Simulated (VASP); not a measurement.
A cell of Mg₂Sn (antifluorite) near equilibrium:

```
Mg2Sn
1.0
    0.00000     3.37143     3.37143
    3.37143     0.00000     3.37143
    3.37143     3.37143     0.00000
Mg Sn
2 1
Direct
  0.25000   0.25000   0.25000
  0.75000   0.75000   0.75000
  0.00000   0.00000   0.00000
```

The numbers are results of PBEsol GGA, VASP's PBE PAW potentials (set 64) (plane waves; VASP), not measurements.

| run | ΔE (meV/atom) | σxx | σyy | σzz | largest shear component, with its sign (GPa) |
|---|---|---|---|---|---|
| as it is | 0.0 | -0.06 | -0.06 | -0.06 | 0.00 |
| after one change | 6.6 | -1.05 | -1.95 | -1.95 | 0.00 |
Stress is in GPa, positive when the cell is compressed.

Q: Name the change that produced these shifts.
A) biaxial strain of -3.0 % in the yz plane
B) uniaxial strain of -1.5 % along z
C) isotropic strain of +1.0 %
D) biaxial strain of +2.0 % in the yz plane

A: D, biaxial strain of +2.0 % in the yz plane

The compound is Mg2Sn in the antifluorite structure.
